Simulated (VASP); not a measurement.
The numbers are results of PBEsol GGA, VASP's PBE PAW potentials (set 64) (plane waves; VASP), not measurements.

VASP input:

**INCAR**
```
SYSTEM=CaSi2
PREC=Accurate; ENCUT=400; LREAL=.FALSE.
LASPH=.TRUE.
EDIFF=1E-7; NELM=100; ALGO=Normal
ISMEAR=-5
GGA=PS
ISIF=2
LWAVE=.FALSE.; LCHARG=.TRUE.; LORBIT=11
NEDOS=601
LEFG=.TRUE.
```

POSCAR:
```
CaSi2
1.0
  1.9066255994   1.1007905853   5.2254386514
 -1.9066255994   1.1007905853   5.2254386514
  0.0000000000  -2.2015811706   5.2254386514
Ca Si
1 2
direct
  1.0000000000   1.0000000000   1.0000000000
  0.8025651829   0.8025651829   0.8025651829
  0.1974348171   0.1974348171   0.1974348171
```

### KPOINTS
```
Regular mesh
0
G
  11 11 11
0 0 0
```

POTCAR, in this order: Ca_sv Si (PBE.64 set). Program: vasp_std.

Question: What will the output report for the number of irreducible k-points (NKPTS), number of bands (NBANDS), largest plane-wave count, number of space-group operations, FFT grid (NGX, NGY, NGZ)?

Answer: 
The number of irreducible k-points (NKPTS) is 146 and the number of bands (NBANDS) is 13. The largest plane-wave count is 1211 and the number of space-group operations is 12. The FFT grid (NGX, NGY, NGZ) comes out as 40 × 40 × 40.

The structure comes from a computed database's CaSi2 entry (R-3m); how it stands against other phases isn't given here. It was relaxed first.
